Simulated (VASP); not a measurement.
All values below come from PBE GGA, VASP's PBE PAW potentials (set 64) (plane waves; VASP).

VASP input:

POSCAR:
```
CuI
4.2779960
  0.0000000000   0.7071067855   0.7071067855
  0.7071067855   0.0000000000   0.7071067855
  0.7071067855   0.7071067855   0.0000000000
Cu I
1 1
Cart
  0.0018603980   0.0075476578   0.0105790246
  0.3516929948   0.3460057349   0.3429743681
```

**INCAR**
```
LWAVE=.FALSE.
LASPH=.TRUE.
NELM=100   # most electronic steps
ISMEAR=0   # Gaussian
LCHARG=.FALSE.
ALGO=Normal   # blocked Davidson
GGA=PE
SYSTEM=CuI
ENCUT=300   # plane-wave cut-off (eV)
ISIF=2   # forces and stress, cell fixed
LMAXMIX=4   # l cut-off of mixed one-centre charges
SIGMA=0.05   # width (eV)
PREC=Accurate
EDIFF=1E-6
LREAL=.FALSE.
```

**KPOINTS**
```
Automatic
0
gamma
  5 5 5
```

POTCAR, in this order: Cu I (PBE.64 set). Program: vasp_std.

What VASP printed:

**OSZICAR**
```
       N       E                     dE             d eps       ncg     rms          rms(c)
DAV:   1     0.904391743616E+02    0.90439E+02   -0.58481E+03  1643   0.960E+02
DAV:   2    -0.330054024046E+00   -0.90769E+02   -0.84579E+02  1663   0.226E+02
DAV:   3    -0.558218306523E+01   -0.52521E+01   -0.51911E+01  2188   0.625E+01
DAV:   4    -0.575583230334E+01   -0.17365E+00   -0.17356E+00  2132   0.112E+01
DAV:   5    -0.575946254331E+01   -0.36302E-02   -0.36301E-02  2234   0.152E+00    0.526E+00
DAV:   6    -0.568003031665E+01    0.79432E-01   -0.35868E+00  1708   0.511E+01    0.344E+00
DAV:   7    -0.553498047892E+01    0.14505E+00   -0.80413E-01  1708   0.303E+01    0.170E+00
DAV:   8    -0.553775450740E+01   -0.27740E-02   -0.49773E-02  2427   0.371E+00    0.488E-01
DAV:   9    -0.553467402408E+01    0.30805E-02   -0.15909E-02  2070   0.374E+00    0.138E-01
DAV:  10    -0.553484160053E+01   -0.16758E-03   -0.72160E-04  2018   0.276E-01    0.646E-02
DAV:  11    -0.553488335436E+01   -0.41754E-04   -0.35204E-04  2023   0.533E-01    0.241E-02
DAV:  12    -0.553488215196E+01    0.12024E-05   -0.29734E-05  2622   0.105E-01    0.211E-02
DAV:  13    -0.553488100112E+01    0.11508E-05   -0.46588E-06  2154   0.559E-02    0.550E-03
DAV:  14    -0.553488134412E+01   -0.34300E-06   -0.33708E-06  1942   0.427E-02
   1 F= -.55348813E+01 E0= -.55348813E+01  d E =-.148475E-13
```

File OUTCAR:
```
------------------------ aborting loop because EDIFF is reached ----------------------------------------
  FORCE on cell =-STRESS in cart. coord.  units (eV):
  Direction    XX          YY          ZZ          XY          YZ          ZX
  --------------------------------------------------------------------------------------
  Total        0.1546072      0.1382841      0.1203841      0.3395061      0.1476371      0.2565093
  in kB        4.4743928      4.0019958      3.4839642      9.8254395      4.2726761      7.4234811
  external PRESSURE =       3.9867843 kB  Pullay stress =       0.0000000 kB
  volume of cell :       55.36
      direct lattice vectors                 reciprocal lattice vectors
     0.000000000  3.025000000  3.025000000    -0.165289256  0.165289256  0.165289256
     3.025000000  0.000000000  3.025000000     0.165289256 -0.165289256  0.165289256
     3.025000000  3.025000000  0.000000000     0.165289256  0.165289256 -0.165289256
  FREE ENERGIE OF THE ION-ELECTRON SYSTEM (eV)
  ---------------------------------------------------
  free  energy   TOTEN  =        -5.5348813441 eV

  energy  without entropy=       -5.5348813441  energy(sigma->0) =       -5.53488134
```
(Selected blocks of OUTCAR.)

At this cut-off the stress carries a Pulay error, which pulls relaxed volumes low.

The structure is a typed CuI crystal. The cell was not relaxed at this level, atoms are displaced from their ideal sites.
